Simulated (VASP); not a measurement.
Computed with PBEsol GGA, VASP's PBE PAW potentials (set 64) (plane waves; VASP).

VASP input:

### INCAR
```
SIGMA = 0.05
LREAL = .FALSE.   # projection in real space or not
IBRION = 2
ISPIN = 2
GGA = PS   # PBEsol
PSTRESS = 100   # kbar
SYSTEM = MnF2
ISIF = 3
MAGMOM = 4.5 -4.5 -0.0 0.0 0.0 -0.0
LWAVE = .FALSE.
LCHARG = .FALSE.
ALGO = Normal
NELM = 100   # most electronic steps
EDIFFG = -0.02
ENCUT = 620
LASPH = .TRUE.   # aspherical one-centre terms
NSW = 40   # most ionic steps
LORBIT = 10
EDIFF = 1E-6   # SCF stop (eV)
ISMEAR = 0   # Gaussian
LMAXMIX = 4
PREC = Accurate
```

### KPOINTS
```
Automatic mesh
0
Gamma
5 5 7
0 0 0
```

**POSCAR**
```
MnF2
1.0
  4.6878039953   0.0000000000   0.0000000000
  0.0000000000   4.6878039953   0.0000000000
  0.0000000000   0.0000000000   3.2153952719
Mn F
2 4
Cartesian
  4.6878039953   4.6878039953   0.0000000000
  2.3439019977   2.3439019977   1.6076976359
  1.4165527888   1.4165527888   0.0000000000
  3.7604547864   0.9273492089   1.6076976359
  0.9273492089   3.7604547864   1.6076976359
  3.2712512065   3.2712512065   0.0000000000
```

POTCAR, in this order: Mn_pv F (PBE.64 set). Program: vasp_std.

The run wrote:

### OSZICAR
```
       N       E                     dE             d eps       ncg     rms          rms(c)
DAV:   1     0.785855180702E+03    0.78586E+03   -0.34553E+04  3096   0.222E+03
DAV:   2     0.396535634433E+02   -0.74620E+03   -0.71918E+03  3376   0.609E+02
DAV:   3    -0.410725081121E+02   -0.80726E+02   -0.79791E+02  3472   0.203E+02
DAV:   4    -0.433966685203E+02   -0.23242E+01   -0.23105E+01  3672   0.343E+01
DAV:   5    -0.434360751689E+02   -0.39407E-01   -0.39386E-01  3320   0.486E+00    0.238E+01
DAV:   6    -0.404344546378E+02    0.30016E+01   -0.20937E+01  3760   0.363E+01    0.172E+01
DAV:   7    -0.405225112752E+02   -0.88057E-01   -0.15655E+00  3264   0.104E+01    0.114E+01
DAV:   8    -0.403339044760E+02    0.18861E+00   -0.50120E-01  3104   0.668E+00    0.336E+00
DAV:   9    -0.405588661185E+02   -0.22496E+00   -0.14071E-01  3664   0.410E+00    0.934E-01
DAV:  10    -0.405632878170E+02   -0.44217E-02   -0.17348E-02  3248   0.897E-01    0.165E-01
DAV:  11    -0.405634509880E+02   -0.16317E-03   -0.43511E-04  3672   0.183E-01    0.591E-02
DAV:  12    -0.405635819714E+02   -0.13098E-03   -0.75413E-05  3336   0.699E-02    0.432E-02
DAV:  13    -0.405636075264E+02   -0.25555E-04   -0.20912E-05  3328   0.324E-02    0.774E-03
DAV:  14    -0.405636098039E+02   -0.22775E-05   -0.37039E-06  3192   0.173E-02    0.461E-03
DAV:  15    -0.405636099736E+02   -0.16974E-06   -0.45143E-07  1856   0.515E-03
   1 F= -.36153365E+02 E0= -.36153365E+02  d E =-.361534E+02  mag=     0.0000
```

OUTCAR:
```
------------------------ aborting loop because EDIFF is reached ----------------------------------------
  FORCE on cell =-STRESS in cart. coord.  units (eV):
  Direction    XX          YY          ZZ          XY          YZ          ZX
  --------------------------------------------------------------------------------------
  Total        4.4124955      4.4124955      4.4794264      0.0000000      0.0000000      0.0000000
  in kB      100.0510392    100.0510392    101.5686608      0.0000000      0.0000000      0.0000000
  external PRESSURE =       0.5569131 kB  Pullay stress =     100.0000000 kB
  volume of cell :       70.66
      direct lattice vectors                 reciprocal lattice vectors
     4.687803995  0.000000000  0.000000000     0.213319499  0.000000000  0.000000000
     0.000000000  4.687803995  0.000000000     0.000000000  0.213319499  0.000000000
     0.000000000  0.000000000  3.215395272     0.000000000  0.000000000  0.311003754
 POSITION                                       TOTAL-FORCE (eV/Angst)
 -----------------------------------------------------------------------------------
      0.00000      0.00000      0.00000         0.000000      0.000000     -0.000000
      2.34390      2.34390      1.60770         0.000000      0.000000     -0.000000
      1.41655      1.41655      0.00000         0.011814      0.011814      0.000000
      3.76045      0.92735      1.60770         0.011814     -0.011814     -0.000000
      0.92735      3.76045      1.60770        -0.011814      0.011814      0.000000
      3.27125      3.27125      0.00000        -0.011814     -0.011814     -0.000000
 -----------------------------------------------------------------------------------
    total drift:                                0.000000     -0.000000     -0.000000
  FREE ENERGIE OF THE ION-ELECTRON SYSTEM (eV)
  ---------------------------------------------------
  free  energy   TOTEN  =       -40.5636099736 eV

  energy  without entropy=      -40.5636099736  energy(sigma->0) =      -40.56360997
  enthalpy is  TOTEN    =       -36.1533653817 eV   P V=        4.4102445919

 total charge

# of ion       s       p       d       tot
------------------------------------------
    1        0.188   6.187   5.019  11.394
    2        0.188   6.187   5.019  11.394
    3        1.730   4.374   0.000   6.104
    4        1.730   4.374   0.000   6.104
    5        1.730   4.374   0.000   6.104
    6        1.730   4.374   0.000   6.104
--------------------------------------------------
tot          7.295  29.869  10.037  47.202

 magnetization (x)

# of ion       s       p       d       tot
------------------------------------------
    1        0.017   0.018   4.440   4.475
    2       -0.017  -0.018  -4.440  -4.475
    3       -0.003  -0.025   0.000  -0.028
    4        0.003   0.025   0.000   0.028
    5        0.003   0.025   0.000   0.028
    6       -0.003  -0.025   0.000  -0.028
--------------------------------------------------
tot         -0.000   0.000   0.000  -0.000

 reached required accuracy - stopping structural energy minimisation
```
(Selected blocks of OUTCAR.)

**OUTCAR**
```
 val. band max:        4.1247651821   @ k =   0.4000   0.2000   0.4286

 cond. band min:       5.9938102484   @ k =   0.0000   0.0000   0.0000


 Fermi energy:         4.4128899862

 spin component 1

 k-point     1 :       0.0000    0.0000    0.0000
  band No.  band energies     occupation
      1     -45.4495      1.00000
      2     -45.3726      1.00000
      3     -45.3635      1.00000
      4     -40.6461      1.00000
      5     -40.5794      1.00000
      6     -40.5713      1.00000
      7     -20.9013      1.00000
      8     -20.2203      1.00000
      9     -20.1761      1.00000
     10     -20.1163      1.00000
     11      -4.5701      1.00000
     12      -3.5144      1.00000
     13      -3.1410      1.00000
     14      -2.8137      1.00000
     15      -2.3574      1.00000
     16      -2.3535      1.00000
     17      -2.3121      1.00000
     18      -2.2888      1.00000
     19      -1.2440      1.00000
     20      -0.8573      1.00000
     21      -0.8441      1.00000
     22      -0.5234      1.00000
     23       2.1022      1.00000
     24       2.4310      1.00000
     25       2.6226      1.00000
     26       3.6829      1.00000
     27       3.9054      1.00000
     28       5.9938      0.00000
     29       6.3082      0.00000
     30       6.8590      0.00000
     31       6.8804      0.00000
     32       7.9817      0.00000

 k-point     2 :       0.2000    0.0000    0.0000
  band No.  band energies     occupation
      1     -45.4496      1.00000
      2     -45.3726      1.00000
      3     -45.3635      1.00000
      4     -40.6461      1.00000
      5     -40.5794      1.00000
      6     -40.5713      1.00000
      7     -20.8397      1.00000
      8     -20.2882      1.00000
      9     -20.1692      1.00000
     10     -20.1244      1.00000
     11      -4.3984      1.00000
     12      -3.4997      1.00000
     13      -3.0256      1.00000
     14      -2.8262      1.00000
...
```

The compound is MnF2 in the rutile structure. It was relaxed first under an external pressure of 10 GPa.
